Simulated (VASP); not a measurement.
A convergence study with VASP on Na2S (antifluorite): a few settings are varied, all else stays as given below, so the limit is that of these other settings. The cell's lengths are 1 % over those of the tabulated start and one atom is moved, so it is off equilibrium.

```xyz
3
Lattice="0.0000 3.3027 3.3027 3.3027 0.0000 3.3027 3.3027 3.3027 0.0000" Properties=species:S:1:pos:R:3 pbc="T T T"
Na     1.6514     1.6514     1.6514
Na     4.9541     4.9541     4.9540
S      0.0606     0.0000     0.0000
```

These are PBE GGA, VASP's PBE PAW potentials (set 64) (plane waves; VASP) values and carry that method's errors. The last row used: LREAL = Auto, 600 eV cut-off, 5×5×5 Γ-centred mesh, Gaussian smearing of 0.050 eV, potentials Na_pv S.

Gaps are read on the run's mesh, which can miss a band edge.

```tsv
setting	E (eV/atom)	pressure (GPa)	largest force (eV/Å)	gap on the mesh (eV)	plane waves
ENCUT = 300, LREAL = .FALSE., PREC = Normal	-3.3234	-0.50	0.155	2.386	872
ENCUT = 400, LREAL = .FALSE., PREC = Normal	-3.3232	-0.58	0.154	2.387	1363
ENCUT = 500, LREAL = .FALSE., PREC = Normal	-3.3232	-0.43	0.154	2.388	1849
ENCUT = 600, LREAL = .FALSE., PREC = Normal	-3.3233	-0.40	0.154	2.388	2425
ENCUT = 500, LREAL = .FALSE., PREC = Accurate	-3.3232	-0.43	0.154	2.388	1849
ENCUT = 600, LREAL = .FALSE., PREC = Accurate	-3.3232	-0.40	0.154	2.388	2425
ENCUT = 300, LREAL = Auto, PREC = Normal	-3.3236	-0.48	0.159	2.385	872
ENCUT = 400, LREAL = Auto, PREC = Normal	-3.3235	-0.58	0.160	2.387	1363
ENCUT = 500, LREAL = Auto, PREC = Normal	-3.3235	-0.45	0.155	2.388	1849
ENCUT = 600, LREAL = Auto, PREC = Normal	-3.3236	-0.41	0.150	2.388	2425
ENCUT = 300, LREAL = Auto, PREC = Accurate	___	___	0.155	2.386	872
ENCUT = 400, LREAL = Auto, PREC = Accurate	-3.3233	-0.58	0.154	2.387	1363
ENCUT = 500, LREAL = Auto, PREC = Accurate	-3.3234	-0.43	0.154	2.388	1849
ENCUT = 600, LREAL = Auto, PREC = Accurate	-3.3235	-0.40	0.155	2.388	2425
```

Task: Complete the blanks.

Result: 
- ENCUT = 300, LREAL = Auto, PREC = Accurate, E (eV/atom): -3.3231
- ENCUT = 300, LREAL = Auto, PREC = Accurate, pressure (GPa): -0.51

Left out are rungs that failed or repeat a setting and relaxations that didn't move; long series are thinned to 24 rows.

The compound is Na2S in the antifluorite structure. The cell was not relaxed at this level, it is distorted from the ideal structure.
